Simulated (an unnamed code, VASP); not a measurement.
# Cross-check of Si63O (O_Si (A centre)) between VASP and the unnamed code, part 2 of 3

Aim: how closely do two programs agree when they are given the same cell, functional and k mesh? Of the first pair: The structure shown is the start of the unnamed-code relaxation below; VASP solves that cell, so the two are compared at the walk's first step.

VASP 6.6.1 and the unnamed code.

So far. Step 3 (VASP: single point, PBE, start cell, pair 1): The run ends at a pressure of 5.96 GPa, with forces up to 11 eV/Å.

### Step 5. The unnamed code: single point, PBE, pair 2

Level of this step: the unnamed code beside VASP: Kohn-Sham DFT, plane waves, PBE (unnamed code).

With cell and atoms fixed, the geometry can't cause a difference; cores, projectors, grids and the points listed under the comparison can.

The cell is taken from a series of runs on this material, whose earlier steps may have relaxed, scaled, displaced or heated it; both programs get it as it stands.

input.yaml reads:

```yaml
crystal:
  checkpoint: "../q0.relax_smeared.run"
  host: checkpoint
basis:
  ecutwfc: 420
  xc_grid: 2
hamiltonian:
  xc: pbe
kpoints:
  mp_grid: { grid: [2, 2, 2], shift: [0.5, 0.5, 0.5] }
scf:
  occupations: { method: fermi_dirac, width: 0.01 }
  max_iter: 80
output:
  forces: true
  eigenvalues: true
  charged_corrections:
    epsilon: 12.98
    static_epsilon: 12.98
    defect_position: [0.5, 0.5, 0.5]
  eigenstates: { localisation: true }
  populations: true
  band_densities: [{ bands: [v1, v1] }, { bands: [c1, c1] }]
  write_density: true
  write_potential: true
  volumetric_format: npy
checkpoint:
  read: "../q0.relax_smeared.run"
  write: "../q0.point.run"
  compress: false
  write_wavefunctions: false
  write_every: 100000
```

The run is started by

```console
> dft run input.yaml --threads 4 --pin off --max-ram 9420MiB --backend cpu --events-out ev --progress --plain --runs-dir out
```

Numbers of over 12 decimals in the logs are rounded to 6 here.

What it wrote:

```text
crystal.checkpoint: the structure is that of <dir>, a `relax` run, at its step 11: its result, under pbe at a charge of 0 e; 64 atoms read, 0 with a starting moment; crystal.structure_sha256 for this input is
[...]
Crystal: 64 atoms, lattice volume = 1309.184 Å³
Basis set: ecut = 420 eV, 25677 PW (Γ), exchange–correlation on 150×150×150 points (8 copies of the dense FFT grid, shifted against one another)
[...]
6     Si      3.9611
     7     Si      3.9611
[...]
60     Si      3.9839
    61     Si      3.9569
    62     Si      3.9548
    63     Si      3.9548
  spilling = 0.009709 (of n_electrons = 258.000000)
--- Band densities, each state counted as filled ---
  window                                       electrons  max residual (eV)  cut levels
  bands: [v1, v1]                               2.000000             1.2e-9           0
  bands: [c1, c1]                               2.000000             3.4e-4           0
[key lines of the parts left out:]
SCF converged after 7 iterations
Free energy (F): -40621.234786 eV
Fermi energy:    6.078124 eV
```

Run time: 89 s. Hardware: 4 threads of Arm Neoverse V2, shared host; peak memory 4.7 GiB.

### Step 6. VASP: single point, PBE, pair 2

The same cell, functional, mesh and smearing now go to VASP, with its own data sets.

INCAR reads:

```
SYSTEM = Si63O
PREC = Accurate
ENCUT = 520
EDIFF = 1E-06
NELM = 120
ISMEAR = -1
SIGMA = 0.01
LREAL = Auto
ALGO = Normal
GGA = PE
NBANDS = 176
LORBIT = 11
LWAVE = .FALSE.
LCHARG = .FALSE.
ISIF = 2
ISYM = 0
LASPH = .TRUE.
GGA_COMPAT = .FALSE.
EFERMI = MIDGAP
KPAR = 4
```

POSCAR reads:

```
Si63O
1.0
   10.9395682521      0.0000000000      0.0000000000
    0.0000000000     10.9395682521      0.0000000000
    0.0000000000      0.0000000000     10.9395682521
Si O
63 1
Direct
    0.0029384880      0.0001900779      0.0010401473
    0.0013722865      0.2474521149      0.2482992790
    0.2552293286      0.9987465212      0.2505459500
    0.2552376084      0.2496816597      0.9995590065
    0.1305139581      0.1239654720      0.1248017008
    0.1242082394      0.3726449680      0.3735007932
    0.3782941314      0.1254210423      0.3758770262
    0.3782677586      0.3750968274      0.1262042328
    0.0052889160      0.0002141469      0.5010584976
    0.0042943655      0.2501572270      0.7510562463
    0.2552852354      0.0016185283      0.7515066301
    0.2513191823      0.2507814948      0.4981775864
    0.1304057448      0.1258798309      0.6269569072
    0.1303525408      0.3742870169      0.8753683810
    0.3813736442      0.1310713607      0.8701395183
    0.3700235492      0.3939338959      0.6072848866
    0.0052804157      0.5002033565      0.0010491456
    0.0042718285      0.7502544388      0.2509751902
    0.2512536430      0.4973302010      0.2515706839
    0.2552687107      0.7506917214      0.0024491049
    0.1303788355      0.6261452283      0.1267085149
    0.1303333403      0.8745104152      0.3751086043
    0.3699335423      0.6064066423      0.3947620691
    0.3813286401      0.8693168683      0.1319226235
    0.0028699125      0.5002064067      0.5010233955
    0.0014226371      0.7529338519      0.7537718520
    0.2513196185      0.5029811654      0.7504373239
    0.2512857693      0.7495873428      0.5038101862
    0.1242522211      0.6276915497      0.6285553710
    0.1305485063      0.8764545213      0.8772668978
    0.3783097101      0.6253376369      0.8757551748
    0.3782897478      0.8749647082      0.6261041899
    0.5020014898      0.0001704987      0.0010217761
    0.5026523738      0.2515866863      0.2523572732
    0.7515686253      0.9982709540      0.2517517452
    0.7516099772      0.2509176539      0.9991189415
    0.6296431984      0.1256267971      0.1264406643
    0.6402160343      0.3681788977      0.3689633103
    0.8790534476      0.1225310462      0.3745632008
    0.8790622661      0.3737489615      0.1234117571
    0.5030103159      0.0002008148      0.5010100360
    0.5001083269      0.2638599376      0.7373678989
    0.7516041909      0.0020792847      0.7502900528
    0.7558565260      0.2488545690      0.5008614645
    0.6267657507      0.1280719427      0.6247506288
    0.6267795243      0.3764724101      0.8731299010
    0.8783081097      0.1256500894      0.8755563011
    0.8794255565      0.3748227699      0.6263643625
    0.5030101252      0.5002059639      0.0010135126
    0.5000488694      0.7365244497      0.2647081989
    0.7558643256      0.5000794510      0.2496671760
    0.7515698122      0.7494527213      0.0029267044
    0.6267247776      0.6239310834      0.1289316803
    0.6267361230      0.8722793928      0.3772900918
    0.8794301724      0.6255499661      0.3756345368
    0.8782590790      0.8747262894      0.1264812359
    0.5026965397      0.7488216723      0.7495812983
    0.7558746473      0.5003411230      0.7523329368
    0.7559079675      0.7515717777      0.5011278956
    0.6402583091      0.6321846148      0.6329468557
    0.6296289989      0.8747494856      0.8755692725
    0.8790731221      0.6266512002      0.8786464943
    0.8790965750      0.8778029837      0.6274822032
    0.4120300264      0.5003835798      0.5012117399
```

KPOINTS reads:

```
Points of the shifted mesh
8
Reciprocal
 0.2500000000  0.2500000000  0.2500000000 1
 0.2500000000  0.2500000000  0.7500000000 1
 0.2500000000  0.7500000000  0.2500000000 1
 0.2500000000  0.7500000000  0.7500000000 1
 0.7500000000  0.2500000000  0.2500000000 1
 0.7500000000  0.2500000000  0.7500000000 1
 0.7500000000  0.7500000000  0.2500000000 1
 0.7500000000  0.7500000000  0.7500000000 1
```

PAW data sets: Si and O (PBE family, release 64).

The run is started by

```console
> mpirun -np 8 vasp_std
```

What it wrote:

```text
[banner, memory and clock lines left out]
running    8 mpi-ranks, on    1 nodes
[...]
|                                                                             |
|           W    W    AA    RRRRR   N    N  II  N    N   GGGG   !!!           |
|           W    W   A  A   R    R  NN   N  II  NN   N  G    G  !!!           |
|           W    W  A    A  R    R  N N  N  II  N N  N  G       !!!           |
|           W WW W  AAAAAA  RRRRR   N  N N  II  N  N N  G  GGG   !            |
|           WW  WW  A    A  R   R   N   NN  II  N   NN  G    G                |
|           W    W  A    A  R    R  N    N  II  N    N   GGGG   !!!           |
|                                                                             |
|     For optimal performance we recommend to set                             |
|       NCORE = 2 up to number-of-cores-per-socket                            |
|     NCORE specifies how many cores store one orbital (NPAR=cpu/NCORE).      |
|     This setting can greatly improve the performance of VASP for DFT.       |
|     The default, NCORE=1 might be grossly inefficient on modern             |
|     multi-core architectures or massively parallel machines. Do your        |
|     Unfortunately you need to use the default for GW and RPA                |
|     calculations (for HF NCORE is supported but not extensively tested      |
|     yet).                                                                   |
|                                                                             |

 LDA part: xc-table for (Slater+PW92), standard interpolation
 POSCAR, INCAR and KPOINTS ok, starting setup
[...]
entering main loop
       N       E                     dE             d eps       ncg     rms          rms(c)
DAV:   1     0.695419054146E+03    0.69542E+03   -0.98395E+04  2816   0.121E+03
DAV:   2    -0.277553553950E+03   -0.97297E+03   -0.91507E+03  3368   0.181E+02
DAV:   3    -0.351996609955E+03   -0.74443E+02   -0.73265E+02  3528   0.447E+01
DAV:   4    -0.353850537954E+03   -0.18539E+01   -0.18424E+01  3456   0.856E+00
[...]
DAV:  19    -0.347009636902E+03    0.13966E-04   -0.45398E-05  4544   0.187E-02    0.684E-03
DAV:  20    -0.347009639171E+03   -0.22688E-05   -0.23404E-05  2968   0.819E-03    0.213E-03
DAV:  21    -0.347009639205E+03   -0.33764E-07   -0.20602E-07  1624   0.113E-03
   1 F= -.34700964E+03 E0= -.34700964E+03  d E =-.201607E-06
```

OUTCAR, selected parts (step 6):

```text
  Total        1.9545964     -6.9980745     -7.0009931     -0.0108638      3.1668789     -0.0007697
  in kB        2.3920328     -8.5642354     -8.5678072     -0.0132952      3.8756228     -0.0009419
  external PRESSURE =      -4.9133366 kB  Pullay stress =       0.0000000 kB

 POSITION                                       TOTAL-FORCE (eV/Angst)
 -----------------------------------------------------------------------------------
      0.03215      0.00208      0.01138         0.024600     -0.000286      0.000132
      0.01501      2.70702      2.71629         0.054558     -0.006318     -0.006986
      2.79210     10.92586      2.74086         0.000083      0.040743      0.003262
      2.79219      2.73141     10.93474         0.000203      0.003860      0.041232
      1.42777      1.35613      1.36528        -0.047308     -0.008377     -0.007905
      1.35878      4.07658      4.08594        -0.043871      0.012317      0.011796
      4.13837      1.37205      4.11193        -0.029016     -0.041545      0.011962
      4.13809      4.10340      1.38062        -0.029056      0.008981     -0.041998
      0.05786      0.00234      5.48136         0.106292     -0.000784     -0.000987
      0.04698      2.73661      8.21623         0.012827     -0.004516      0.006684
      2.79271      0.01771      8.22116         0.000354     -0.038535     -0.003061
      2.74932      2.74344      5.44985        -0.010853     -0.033659      0.027971
      1.42658      1.37707      6.85864        -0.082972     -0.041075     -0.100027
      1.42600      4.09454      9.57615        -0.081712      0.096599      0.038788
[...]
-----------------------------------------------------------------------------------
    total drift:                                0.002487      0.004097      0.010032

  FREE ENERGIE OF THE ION-ELECTRON SYSTEM (eV)
  ---------------------------------------------------
  free  energy   TOTEN  =      -347.0096392046 eV

  energy  without entropy=     -347.0096390029  energy(sigma->0) =     -347.00963910

[... 1 part as in an earlier step ...]

[... 1 further part left out ...]
```

The run ends at a pressure of -0.49 GPa, with forces up to 0.32 eV/Å.

### Step 7. Side by side

Both answers:

| quantity | unnamed code | VASP | difference |
| --- | --- | --- | --- |
| gap on the k mesh (eV) | 0.286 | 0.284 | +0.001 |

Forces on 8 of the 64 atoms, those with the largest forces and the largest differences (eV/Å; atoms numbered as in POSCAR):

```csv
atom,"unnamed code x, y, z","VASP x, y, z"
Si16,"-0.073, 0.088, -0.087","-0.079, 0.065, -0.063"
Si23,"-0.068, -0.085, 0.087","-0.076, -0.060, 0.061"
Si33,"0.192, 0.001, 0.000","0.194, 0.000, 0.000"
Si37,"-0.172, -0.034, -0.034","-0.173, -0.034, -0.034"
Si38,"-0.102, 0.216, 0.218","-0.097, 0.214, 0.216"
Si60,"-0.105, -0.214, -0.213","-0.103, -0.212, -0.209"
Si61,"-0.170, 0.033, 0.034","-0.171, 0.033, 0.033"
O64,"0.292, -0.005, -0.004","0.295, -0.003, -0.004"
```

The forces differ by 3.8 meV/Å r.m.s., which is 6.3 % of the r.m.s. force of 0.060 eV/Å (both taken over all components). A gap on the mesh is an upper bound, since the band edges may lie between its points.

(Continued in part 3 of 3.)

[Lines on the potential files, build, host, timing and source positions are cut from VASP's logs without a mark.]

[Logs are printed without paths, hosts, clocks, repeated set-up lines and the standing remarks that a program may print on its own settings, such as how far it seeks lower states.]

[Hosts, paths, dates, database ids (printed as entryN), source tags and the programs' standing remarks are cut or masked in the printed files.]

[VASP runs that did not converge can be left out without a line of their own.]
